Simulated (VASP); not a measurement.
Input for VASP

### KPOINTS
```
Automatic mesh
0
Gamma
5 5 3
0 0 0
```

POSCAR:
```
Ba(MgP)2
1
    4.3742800000     0.0000000000     0.0000000000
   -2.1871400000     3.7882380000     0.0000000000
    0.0000000000     0.0000000000     7.6266900000
Ba Mg P
1 2 2
Direct
  0.0000000000   0.0000000000   0.0000000000
  0.6666670000   0.3333330000   0.3781400000
  0.3333330000   0.6666670000   0.6218600000
  0.6666670000   0.3333330000   0.7212500000
  0.3333330000   0.6666670000   0.2787500000
```

### INCAR
```
SYSTEM = Ba(MgP)2
PREC = Accurate
ENCUT = 400
EDIFF = 1E-6
NELM = 100
ALGO = Normal
LREAL = .FALSE.
LASPH = .TRUE.
ISMEAR = 0
SIGMA = 0.05
GGA = PE
LMAXMIX = 4
LWAVE = .FALSE.
LCHARG = .FALSE.
ISIF = 2
ICHARG = 11
```

POTCAR, in this order: Ba_sv Mg P (PBE.64 set). Program: vasp_std.

Output

### standard output
```
 POSCAR found type information on POSCAR BaMgP
 POSCAR found :  3 types and       5 ions
 Reading from existing POTCAR
 Reading from existing POTCAR
 LDA part: xc-table for (Slater+PW92), standard interpolation
 WARNING: stress and forces are not correct
 POSCAR, INCAR and KPOINTS ok, starting setup
 WAVECAR not read
 WARNING: CHGCAR is incomplete

 -----------------------------------------------------------------------------
|                                                                             |
|     EEEEEEE  RRRRRR   RRRRRR   OOOOOOO  RRRRRR      ###     ###     ###     |
|     E        R     R  R     R  O     O  R     R     ###     ###     ###     |
|     E        R     R  R     R  O     O  R     R     ###     ###     ###     |
|     EEEEE    RRRRRR   RRRRRR   O     O  RRRRRR       #       #       #      |
|     E        R   R    R   R    O     O  R   R                               |
|     E        R    R   R    R   O     O  R    R      ###     ###     ###     |
|     EEEEEEE  R     R  R     R  OOOOOOO  R     R     ###     ###     ###     |
|                                                                             |
|     ICHARG>10                                                               |
|                                                                             |
|       ---->  I REFUSE TO CONTINUE WITH THIS SICK JOB ... BYE!!! <----       |
|                                                                             |
 -----------------------------------------------------------------------------
```

Question: Read input and log: which fault does this run have?
A) one atom is typed twice, on or next to the same site
B) selective dynamics freezes every atom
C) ICHARG = 11 asks for a fixed density, but there is no CHGCAR
D) a hybrid functional was run with ALGO = VeryFast

Answer: C, ICHARG = 11 asks for a fixed density, but there is no CHGCAR. VASP stops with an error: ERROR: charge density could not be read from file CHGCAR for ICHARG>10 ----> I REFUSE TO CONTINUE WITH THIS SICK JOB ... BYE!!! <----

To mend it, run self-consistently first and keep its CHGCAR, or remove ICHARG. The plain static run on this cell (PBE GGA, plane waves, VASP's PBE PAW potentials (set 64)) converges, and its OSZICAR ends with
```
   1 F= -.20401158E+02 E0= -.20401158E+02  d E =-.162345E-16
```

The structure comes from a computed database's BaMg2P2 entry (P-3m1); how it stands against other phases isn't given here. The cell was not relaxed at this level.
